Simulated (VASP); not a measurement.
# Mo11P9 in VASP: notebook, part 3 of 3

VASP 6.6.1. The steps go on from the part before.

## Step 5: Single point, PBE

File INCAR:

```
ALGO     = Normal         # electronic algorithm
EDIFF    = 1E-6           # SCF threshold, eV
ENCUT    = 520            # plane-wave cutoff, eV
GGA      = PE             # functional
ISIF     = 2              # what is computed and relaxed
ISMEAR   = -1             # smearing method
ISYM     = 0            
LASPH    = True           # aspherical terms in the spheres
LCHARG   = False          # write CHGCAR
LREAL    = Auto         
LWAVE    = False          # write WAVECAR
NBANDS   = 116            # bands
NELM     = 100            # most SCF steps
PREC     = Accurate       # precision mode
SIGMA    = 0.1784         # smearing width, eV
```

File KPOINTS:

```
Automatic mesh
0
Gamma
  1 1 1
  0.25 0.25 0.25
```

File POSCAR:

```
Mo11P9
1.0
    6.0950450000     -0.0853850000      0.1792640000
   -0.0853850000      6.7216350000      0.1703940000
    0.1792640000      0.1703940000      6.7463690000
Mo P
11 9
Direct
    0.6220581869      0.8815227456      0.1467733494
    0.6631403178      0.4191155776      0.8562349664
    0.3571807842      0.5756745326      0.2057748187
    0.5060828452      0.2015369813      0.2791052302
    0.0712142944      0.3013405775      0.3670097521
    0.1186084420      0.9832068250      0.1230382199
    0.3541880315      0.9134658019      0.4712116614
    0.4796456290      0.0906069368      0.7740694183
    0.0489191913      0.2375005471      0.7390458307
    0.6714948346      0.5734100926      0.4755521838
    0.8268018643      0.9435547842      0.4731951538
    0.2663620425      0.2911456864      1.0320802785
    0.2893697257      0.4597263241      0.6074350244
    0.0890433449      0.8572248486      0.7362490494
    0.8290183577      0.1984894721      0.0366265821
    0.0544416437      0.6517610054      0.4048963833
   -0.2011143302      0.5615081241      1.1426235274
    0.1256590188      0.5773557992      0.9372832849
    0.6138755048      0.7916668011      0.7641670577
    0.6766141997      0.2468594955      0.5427085378
```

Launch:

```
$ cat potpaw_PBE.64/Mo_sv/POTCAR potpaw_PBE.64/P/POTCAR > POTCAR
$ mpirun -np 1 vasp_std > vasp.out
```

Wall time 3.1 min (1 thread of Intel Xeon 8259CL, shared host); peak memory 0.34 GiB.

It converged, with:

```
Free energy            : -165.3832 eV
Pressure               : 29.3 GPa
Largest force          : 5.564 eV/Å
Band gap on the k mesh : zero (an odd number of electrons rules out a gap without spin polarisation)
```

Forces on the atoms (eV/Å):
```
Mo   1.514 -1.230 -2.135
Mo  -1.833  4.017 -0.984
Mo  -0.113  0.903 -0.405
Mo  -0.068  2.326 -2.688
Mo  -1.835 -0.245 -1.921
Mo  -0.403 -2.140 -0.533
Mo  -2.225 -2.868  0.456
Mo  -2.879 -0.749  4.280
Mo  -1.104 -2.819  1.318
Mo  -1.588  1.043 -0.514
Mo   1.244 -0.011  1.278
P    0.875 -0.403 -1.841
P    2.557  2.641 -1.099
P   -0.395  1.570  2.313
P    0.667 -3.771  3.059
P    0.101  1.670  0.040
P   -0.116  0.216 -0.654
P   -0.966  1.217 -1.885
P    1.432 -2.612  0.170
P    5.135  1.244  1.744
```

Stress tensor (GPa, compression positive):
```
21.84  5.57  1.27
 5.57 36.63 -4.28
 1.27 -4.28 29.30
```

Levels at points of the mesh, in eV from the Fermi level:
```tsv
k point	band 97	band 98	band 99	band 100	band 101	band 102
(0.25, 0.25, 0.25)	-0.44	-0.33	-0.08	0.05	0.12	0.31
```

Caveat: the k points lie up to 1.03 Å⁻¹ apart, too coarse for converged energies and pressures of a metal; the atoms stand as in a frame of molecular dynamics.

## Step 6: Single point, PBE

File INCAR:

```
SYSTEM = Mo11P9
ALGO = Normal
EDIFF = 1E-7
ENCUT = 520
GGA = PE
ISIF = 2
ISMEAR = -1
ISYM = 0
LASPH = .TRUE.
LCHARG = .FALSE.
LREAL = Auto
LWAVE = .FALSE.
NBANDS = 116
NELM = 100
PREC = Accurate
SIGMA = 0.1784
```

KPOINTS is that of step 5.

File POSCAR:

```
Mo11P9
1.0
    6.0950450000     -0.0853850000      0.1792640000
   -0.0853850000      6.7216350000      0.1703940000
    0.1792640000      0.1703940000      6.7463690000
Mo P
11 9
Direct
    0.7180390606      0.8418139963      0.1581237836
    0.6213808975      0.4576649621      0.9034284089
    0.3127061282      0.6061844503      0.1916956893
    0.5840758913      0.2145336367      0.2855236609
    0.0745621610      0.3034509047      0.3531184664
    0.1870510268      0.9764678042      0.0973049695
    0.3916392671      0.9065589782      0.4797091543
    0.4969996483      0.1192780397      0.8658923923
    0.0629091029      0.2652717891      0.7784743084
    0.6257522518      0.6399857803      0.4901935265
    0.8867012386      0.9751519450      0.5210661244
    0.2773785922      0.3255032915      1.0328571112
    0.3111585337      0.4502942818      0.5784268594
    0.1503106200      0.9354691544      0.7652737919
    0.8782976424      0.1624987875      0.0962117597
    0.0133234088      0.6959597927      0.3659337667
   -0.1825650538      0.5088663156      1.2195854651
    0.0322624482      0.7142292693      0.9490549839
    0.6945026248      0.8005261699      0.8086574905
    0.7480818860      0.3067556562      0.6112915741
```

Potentials or basis: VASP PAW PBE potentials, release 64 (Mo_sv, P).

Launch:

```
$ cat potpaw_PBE.64/Mo_sv/POTCAR potpaw_PBE.64/P/POTCAR > POTCAR
$ mpirun -np 1 vasp_std > vasp.out
```

Run time: 3 min. Hardware: 1 thread of Intel Xeon 8259CL, shared host; peak memory 0.34 GiB.

The run converged. Its results:

```
Free energy            : -166.5537 eV
Pressure               : 32.9 GPa
Largest force          : 6.207 eV/Å
Band gap on the k mesh : zero (an odd number of electrons rules out a gap without spin polarisation)
```

Forces in eV/Å, atoms in the order of the input:
```
Mo  -0.703  0.992 -2.383
Mo   2.905  2.349  1.591
Mo   2.766  1.253  1.014
Mo  -2.297  2.115  2.697
Mo  -0.140 -0.319  0.956
Mo   0.764  0.941  4.504
Mo  -1.517  1.480 -0.701
Mo   2.359 -5.052 -2.729
Mo  -0.983 -0.037 -0.049
Mo   0.466 -3.139  3.168
Mo  -1.471  0.474  0.051
P    0.112  0.572  1.043
P    0.645  0.235 -0.560
P    2.083  1.210 -3.955
P    0.090  0.347 -2.063
P    1.254  2.899  2.638
P   -2.932 -2.119 -2.845
P   -0.963 -4.873  0.440
P   -0.983  1.073 -1.311
P   -1.458 -0.400 -1.509
```

Stress tensor (GPa, compression positive):
```
27.91  4.82 -3.60
 4.82 39.64  0.35
-3.60  0.35 31.23
```

Levels at points of the mesh, in eV from the Fermi level:
```tsv
k point	band 96	band 97	band 98	band 99	band 100	band 101	band 102	band 103
(0.25, 0.25, 0.25)	-0.65	-0.50	-0.38	-0.17	0.08	0.10	0.34	0.50
```

Caveat: the k points lie up to 1.03 Å⁻¹ apart, too coarse for converged energies and pressures of a metal; the atoms stand as in a frame of molecular dynamics.

## Step 7: Summary

| cell | smearing | gap on the mesh (eV) | pressure (GPa) | largest force (eV/Å) |
| --- | --- | --- | --- | --- |
| as given, atomic positions A | fermi-dirac 0.2473 eV | none | 27.2 | 4.77 |
| as given, atomic positions B | fermi-dirac 0.2473 eV | none | 31.9 | 4.57 |
| as given, atomic positions C | fermi-dirac 0.1784 eV | none | 29.2 | 6.92 |
| as given, atomic positions D | fermi-dirac 0.1784 eV | none | 29.3 | 5.56 |
| as given, atomic positions E | fermi-dirac 0.1784 eV | none | 32.9 | 6.21 |

Alike in all rows: task single point; level PBE; potentials or basis VASP PAW PBE potentials, release 64 (Mo_sv, P); no spin polarisation; k mesh 1 × 1 × 1, shifted; cutoff (eV) 520.

Caveats: all runs use coarse meshes; the atoms stand as in a frame of molecular dynamics.

Total energies depend on the potentials used, so only differences within one code and one set of settings carry meaning.
